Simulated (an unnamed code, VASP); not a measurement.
**Cross-check of MoS2 between VASP and the unnamed code**

Aim: how closely do two programs agree when they are given the same cell, functional and k mesh? The cell is taken from a series of VASP runs on this material, whose earlier steps may have relaxed, scaled or displaced it; both programs get it as it stands.

Main program and level: unnamed code; plane waves, with VASP 6.6.1 beside it; zone-centre phonons at PBE and elastic constants at PBE.

## 1. The starting structure

The structure is hexagonal, space group P6_3/mmc (No. 194). Conventional cell: a = 3.183 Å, b = 3.183 Å, c = 13.525 Å, α = 90.00°, β = 90.00°, γ = 120.00°. Nearest to Mo lie 6 S at 2.41 Å. Nearest to S lie 3 Mo at 2.41 Å. Farther neighbours and most contacts between anions are not listed.

Structure file:

```cif
data_structure
_symmetry_space_group_name_H-M 'P 1'
_symmetry_Int_Tables_number 1
_cell_length_a 3.1830
_cell_length_b 3.1830
_cell_length_c 13.5253
_cell_angle_alpha 90.000
_cell_angle_beta 90.000
_cell_angle_gamma 120.000
_cell_volume 118.67
loop_
_atom_site_label
_atom_site_type_symbol
_atom_site_fract_x
_atom_site_fract_y
_atom_site_fract_z
_atom_site_occupancy
Mo1 Mo 0.33333 0.66667 0.25000 1
Mo2 Mo 0.66667 0.33333 0.75000 1
S3 S 0.33333 0.66667 0.63451 1
S4 S 0.66667 0.33333 0.13451 1
S5 S 0.33333 0.66667 0.86549 1
S6 S 0.66667 0.33333 0.36549 1
```

## 2. The unnamed code: zone-centre phonons, PBE

The unnamed code runs on its default PAW (the set named soft_2) files.

Second derivatives magnify differences that forces hide, and they need a tight electronic threshold.

Contents of input.yaml:

```yaml
crystal:
  lattice:
    - [3.1830027894, 0.0, 0.0]
    - [-1.5915013947, 2.7565612759, 0.0]
    - [0.0, 0.0, 13.5252523405]
  atoms:
    - { symbol: Mo, position: [0.3333333333, 0.6666666667, 0.25] }
    - { symbol: Mo, position: [0.6666666667, 0.3333333333, 0.75] }
    - { symbol: S, position: [0.3333333333, 0.6666666667, 0.6345095549] }
    - { symbol: S, position: [0.6666666667, 0.3333333333, 0.1345095549] }
    - { symbol: S, position: [0.3333333333, 0.6666666667, 0.8654904451] }
    - { symbol: S, position: [0.6666666667, 0.3333333333, 0.3654904451] }
hamiltonian:
  xc: pbe
  pseudopotentials: { kind: paw }
kpoints:
  mp_grid: { grid: [7, 7, 2] }
scf:
  occupations: { method: fixed }
phonons:
  method: dfpt
  qpoints: [[0, 0, 0]]
  dielectric: true
  rigid_motions: translations
```

Launch:

```bash
> dft run input.yaml --threads 4 --pin off --max-ram 9216MiB --backend cpu --events-out ev --progress --plain --runs-dir out
```

Numbers of over 12 decimals in the logs are rounded to 6 here.

What it wrote:

```text
Engine: dft, aarch64-unknown-linux-gnu
Pseudopotentials: kind: paw
Pseudopotential: Mo, paw, valence charge 14, recommended cutoff 420 eV (normal), Mo.paw
Pseudopotential: S, paw, valence charge 6, recommended cutoff 420 eV (normal), S.paw
Functional definition: PBE
  parameter kappa = 0.804
  parameter beta = 0.066725
  exchange = pbe_x(kappa = kappa, mu = beta*pi^2/3)
  correlation = pbe_c(beta = beta)
Crystal: 6 atoms, lattice volume = 118.672 Å³
Basis set: ecut = 420 eV, 2361 PW (Γ), exchange–correlation on 48×48×192 points (8 copies of the dense FFT grid, shifted against one another)
Bands: 32, of which v1, the nominal top of the filled ones, is band 26 counted from 1 (25 counted from 0)
Symmetry: 24 space group operations
k-points: 32 of 98 (irreducible under 2 space group operations, time reversal used)
Non-local potential: Mo, projectors of the file, l = 0: 3, l = 1: 2, l = 2: 2, l = 3: 1
Non-local potential: S, projectors of the file, l = 0: 2, l = 1: 2, l = 2: 2
PAW form: soft (Blöchl's): semilocal exchange-correlation on the pseudo side does not see the compensation charge
PAW one-centre angular grid: Mo, 590 points (default); XC on 64 Gauss nodes
PAW one-centre angular grid: S, 110 points (default); XC on 64 Gauss nodes
Initial density: superposition of atomic densities (neutral atoms: chi_scale 0, normalization atom), corrected by the library's trained network
Initial wavefunctions: pseudopotential atomic-orbital guess
Functional: x = pbe(κ = 0.804, μ = 0.219515), c = pbe(β = 0.066725)
SCF iter   1: F=—  HF=-13525.618267 eV  |F-HF|=—  |Δ(HF+E_count)|=         —  Δρ=5.25e-3  dr2=1.53e-2  ethr=1.77e-3  ⟨swp⟩=5.7  Hψ=4113  notcnv=0  defer=101
preconditioner: auto → Resta (q_TF=auto, 2.378 Å⁻¹)  ε∞=8.1  [insulator: Δε(μ)=1.380 eV  Ē_g=7.673 eV  n_scr=28 (ndim 8)  ℏωp=20.5 eV  f_vac=0.103  ε∞_Penn≈8.1]
SCF iter   2: F=—  HF=-13525.626463 eV  |F-HF|=—  |Δ(HF+E_count)|=   8.20e-3  Δρ=2.98e-3  dr2=3.27e-3  ethr=2.94e-5  ⟨swp⟩=2.6  Hψ=1983  notcnv=0  defer=126
SCF iter   3: F=—  HF=-13525.630867 eV  |F-HF|=—  |Δ(HF+E_count)|=   4.40e-3  Δρ=1.24e-3  dr2=1.41e-3  ethr=6.29e-6  ⟨swp⟩=2.0  Hψ=1470  notcnv=0  defer=126
SCF iter   4: F=—  HF=-13525.631778 eV  |F-HF|=—  |Δ(HF+E_count)|=   9.11e-4  Δρ=1.44e-4  dr2=4.53e-5  ethr=2.70e-6  ⟨swp⟩=2.0  Hψ=1482  notcnv=0  defer=126
SCF iter   5: F=—  HF=-13525.631813 eV  |F-HF|=—  |Δ(HF+E_count)|=   3.54e-5  Δρ=4.68e-5  dr2=8.21e-6  ethr=8.71e-8  ⟨swp⟩=2.0  Hψ=1535  notcnv=0  defer=62
SCF iter   6: F=—  HF=-13525.631816 eV  |F-HF|=—  |Δ(HF+E_count)|=   2.59e-6  Δρ=1.34e-5  dr2=2.92e-7  ethr=1.58e-8  ⟨swp⟩=2.0  Hψ=1399  notcnv=0  defer=56
SCF iter   7: F=—  HF=-13525.631815 eV  |F-HF|=—  |Δ(HF+E_count)|=   1.34e-6  Δρ=2.85e-6  dr2=8.40e-9  ethr=5.61e-10  ⟨swp⟩=2.0  Hψ=1494  notcnv=0  defer=56
SCF iter   8: F=—  HF=-13525.631815 eV  |F-HF|=—  |Δ(HF+E_count)|=   2.26e-8  Δρ=4.74e-7  dr2=2.95e-10  ethr=1.62e-11  ⟨swp⟩=2.2  Hψ=1597  notcnv=0  defer=56
SCF iter   9: F=-13525.631815 eV  HF=-13525.631815 eV  |F-HF|=6.73e-11  |Δ(HF+E_count)|=   1.05e-9  Δρ=1.13e-7  dr2=2.18e-11  ethr=1.00e-12  ⟨swp⟩=13.9  Hψ=6716  notcnv=0
SCF 1 converged in 9 iterations: F = -13525.631815 eV  dr2 = 2.18e-11
  greatest PAW one-centre occupation: 0.998 electrons in one spin orbital (limit 2), on the Mo atom at site 1 (counted from 0), in its partial waves of l = 0
NSCF: frozen V_eff on 6 k-points
DFPT response loops at Γ: preconditioner auto → Resta (q_TF=auto, 2.378 Å⁻¹)  ε∞=6.6 (no band partly filled); β = 1.00, the filter's whole step (`scf.mixing.beta` (0.50) is not read by the response loops at its default; to damp them type it under 1.00, their step now; it binds the ground state too); Broyden in place of MSR1
── the response to a field inside a basis, on 8×8×2 k-points: an SCF that follows is theirs, and a resumed run solves both again ──
Bands: 27, of which v1, the nominal top of the filled ones, is band 26 counted from 1 (25 counted from 0)
k-points: 20 of 128 (irreducible under 8 space group operations)
Initial density: handed on by an earlier stage of this run
Initial wavefunctions: pseudopotential atomic-orbital guess (no wavefunctions were taken with the density)
Eigensolver: Dense (20 Hₖ)
SCF iter   1: F=—  HF=-13525.569582 eV  |F-HF|=—  |Δ(HF+E_count)|=         —  Δρ=2.70e-4  dr2=2.21e-5  ethr=1.00e-1
preconditioner: auto → Resta (q_TF=auto, 2.378 Å⁻¹)  ε∞=9.3  [insulator: Δε(μ)=1.442 eV  Ē_g=7.080 eV  n_scr=28 (ndim 8)  ℏωp=20.5 eV  f_vac=0.102  ε∞_Penn≈9.3]
SCF iter   2: F=—  HF=-13525.569596 eV  |F-HF|=—  |Δ(HF+E_count)|=   1.37e-5  Δρ=1.45e-4  dr2=6.68e-6  ethr=4.25e-8
SCF iter   3: F=—  HF=-13525.569602 eV  |F-HF|=—  |Δ(HF+E_count)|=   6.87e-6  Δρ=4.01e-5  dr2=3.28e-6  ethr=1.28e-8
SCF iter   4: F=-13525.569602 eV  HF=-13525.569602 eV  |F-HF|=8.90e-9  |Δ(HF+E_count)|=   3.04e-7  Δρ=8.63e-6  dr2=8.54e-8  ethr=6.31e-9
SCF 1 converged in 4 iterations: F = -13525.569602 eV  dr2 = 8.54e-8
DFPT response loops at Γ: preconditioner auto → Resta (q_TF=auto, 2.378 Å⁻¹)  ε∞=6.4 (no band partly filled); β = 1.00, the filter's whole step (`scf.mixing.beta` (0.50) is not read by the response loops at its default; to damp them type it under 1.00, their step now; it binds the ground state too); Broyden in place of MSR1
WARN: field response: ε∞ stands inside a basis, on 8×8×2 points; the force constants stand on the 7×7×2 k-mesh, whose period is 12.71 times the interband length at k = (0.2857, 0.2857, 0.0000), direct gap 2.092 eV, under 14: take them and everything formed from them as unconverged, and compare with a denser kpoints.mp_grid
SCF converged after 9 iterations
Free energy (F): -13525.631815 eV
Harris-Foulkes:  -13525.631815 eV  (|F-HF|=6.73e-11)
Internal energy: -13525.631815 eV  (E = F + TS)
E sigma→0 (E₀):  -13525.631815 eV
Fermi energy:    9.055953 eV
--- Per-component energies (eV) ---
  E_band       = -392.910461
  E_kinetic    = 1310.222611
  E_local      = -4802.128867  (includes V_loc(G=0)·N_el)
  E_nonlocal   = 398.173815
  E_hartree    = 1908.200868
  E_xc         = -756.303108
  E_vxc        = -809.017383  (∫ρ·V_xc dr)
  E_paw        = -8802.962064  (= ΣΔE_a)
  E_vpaw       = -306.562321  (= ΣTr[D̂ρ^β])
  E_aug_tail   = 0.000086  (compensation charges beyond the density's cutoff)
  E_ewald      = -2780.835156
  E_smearing   = -0.000000  (= −TS)
  E_closure    = 0.000000  (closes the sum)
  Σ components = -13525.631815   (vs F -13525.631815, Δ=0.00e0)
--- Band table (eV; the first three rows and the last of 32) ---
  k-point 0: bands = [... 22 lower, 7.1634, 7.5419, 8.3515, 9.0560, 11.4172, 11.4172, 11.4249, 11.4249, ... 2 higher]
  k-point 1: bands = [... 22 lower, 7.1582, 7.1582, 8.8141, 8.8141, 11.4205, 11.4205, 11.4205, 11.4205, ... 2 higher]
  k-point 2: bands = [... 22 lower, 7.3767, 7.9366, 8.2832, 8.6672, 10.9496, 11.1680, 11.2813, 11.3060, ... 2 higher]
  k-point 31: bands = [... 22 lower, 7.1969, 7.1969, 7.9503, 7.9503, 10.7810, 10.7810, 11.2166, 11.2166, ... 2 higher]
--- Phonons (Γ-DFPT): 4 representative perturbations + reference, on 32 of 98 k-points (Σ response iterations 13) ---
  k mesh reduced under 2 symmetry operations, with k and −k counted as one. Each operation leaves every solved perturbation unchanged. A smaller set is not considered because the run solves the response to a homogeneous field
  ASR residual: 8.242e-5 → 0.000e0 eV/Å²; symmetrization residual: 7.606e-6 eV/Å²
  ASR residual per site (eV/Å²): 8.24e-5 8.24e-5 4.53e-5 4.53e-5 4.53e-5 4.53e-5
  Γ frequencies (cm⁻¹): 0.00 0.00 0.00 12.32 12.32 22.56 276.71 276.71 277.03 277.03 373.49 373.49 373.53 373.53 397.14 398.13 457.94 459.12
  ε∞ (high-frequency dielectric tensor):
       13.947675    -0.000000    -0.000000
       -0.000000    13.947675    -0.000000
       -0.000000    -0.000000     4.336847
  ε⁰ (static dielectric tensor: ions relaxed, cell fixed):
       14.101080    -0.000000    -0.000000
       -0.000000    14.101080    -0.000000
       -0.000000    -0.000000     4.349818
  ε⁰ − ε∞ (ionic part):
        0.153405     0.000000     0.000000
        0.000000     0.153405     0.000000
        0.000000     0.000000     0.012971
  softest optical mode at Γ: 12.32 cm⁻¹; the repairs (sum rule, projections) moved no ω² at Γ by more than (1.24 cm⁻¹)²
  Born effective charges Z* (e; rows j = field, columns β = displacement):
    site 0:
        -0.99590   -0.00000    0.00000
        -0.00000   -0.99590   -0.00000
         0.00000   -0.00000   -0.35506
    site 1:
        -0.99590   -0.00000    0.00000
        -0.00000   -0.99590   -0.00000
         0.00000   -0.00000   -0.35506
    site 2:
         0.49795    0.00000   -0.00000
        -0.00000    0.49795   -0.00000
        -0.00000   -0.00000    0.17753
    site 3:
         0.49795    0.00000   -0.00000
         0.00000    0.49795    0.00000
        -0.00000    0.00000    0.17753
    site 4:
         0.49795    0.00000    0.00000
         0.00000    0.49795    0.00000
        -0.00000    0.00000    0.17753
    site 5:
[...]
Z* charge neutrality: 1.307e-2 e pre-enforcement
  solved inside a basis spanned on kpoints, on 8×8×2 k-points, its susceptibility summed on 16×16×4: ε∞ is read to err by 6.6e-2, Z* by 1.8e-2 e (field_mesh: kpoints solves on kpoints); Z* is corrected for what the basis lacks
  optical modes at Γ without the LO–TO term, one row a degenerate level:
      ω (cm⁻¹)  modes    IR ((D/Å)²/amu)
[...]
optical modes at Γ + LO–TO along q̂ = [1.0000, 0.0000, 0.0000]:
      ω (cm⁻¹)  modes    IR ((D/Å)²/amu)
[...]
optical modes at Γ + LO–TO along q̂ = [0.0000, 1.0000, 0.0000]:
      ω (cm⁻¹)  modes    IR ((D/Å)²/amu)
[...]
optical modes at Γ + LO–TO along q̂ = [0.0000, 0.0000, 1.0000]:
      ω (cm⁻¹)  modes    IR ((D/Å)²/amu)
[...]
276.71      2             0.0000
        277.03      2             0.0000
        373.49      2             2.3813
        373.53      2             0.0000
        397.14      1             0.0000
        398.13      1             0.0000
        458.63      1             0.1513
        459.12      1             0.0000
--- Phonons (arbitrary-q DFPT): 1 explicit q-point ---
  q = [0, 0, 0] (of the zone-centre solve; hermiticity 3.45e-7, symmetrization 1.58e-7): -0.00 0.00 0.00 12.32 12.32 22.56 276.71 276.71 277.03 277.03 373.49 373.49 373.53 373.53 397.14 398.13 457.94 459.12
  sum rule: each row above includes the acoustic sum rule's correction from the zone centre's row sums; it moved no ω² by more than (0.62 cm⁻¹)²
```

The job ended after 100 s (4 threads of Arm Neoverse N1, shared host; peak memory 0.9 GiB).

[end of part 1 of 3]

[Lines on the potential files, build, host, timing and source positions are cut from VASP's logs without a mark.]

[Logs are printed without paths, hosts, clocks, repeated set-up lines and the standing remarks that a program may print on its own settings, such as how far it seeks lower states.]

[Hosts, paths, dates, database ids (printed as entryN), source tags and the programs' standing remarks are cut or masked in the printed files.]
